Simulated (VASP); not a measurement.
```
Fe3Ga
1.0
    3.63577     0.00000     0.00000
    0.00000     3.63577     0.00000
    0.00000     0.00000     3.63577
Ga Fe
1 3
Direct
  0.00000   0.00000   0.00000
  0.00000   0.50000   0.50000
  0.50000   0.00000   0.50000
  0.50000   0.50000   0.00000
```

Method: r2SCAN meta-GGA, VASP's PBE PAW potentials (set 64) (plane waves; VASP 6.6.1). Settings: 400 eV cut-off, 8×8×8 Γ-centred mesh, first-order Methfessel-Paxton smearing of 0.10 eV, potentials Ga_d Fe.

The run has a spin-polarised start.

Task: What does the run give for the cell moment, energy per atom (σ→0), band gap (on the k-mesh) with the smallest direct gap where there is one?

Result: 
- band gap (on the k-mesh): none (metal, semimetal or under 0.01 eV)
- cell moment: 7.25 μB
- energy per atom (σ→0): -1328.0 kJ/mol-atom

Task: Give the moment on each site (PAW-sphere projection).

Result: 
```
site  moment (μB)
----  -----------
Ga1         -0.22
Fe2          2.55
Fe3          2.55
Fe4          2.55
```

Only differences to runs with the same potentials and settings are physical.

The structure comes from a computed database's GaFe3 entry (Pm-3m); how it stands against other phases isn't given here. It was relaxed first. The start is the result of an earlier pass.
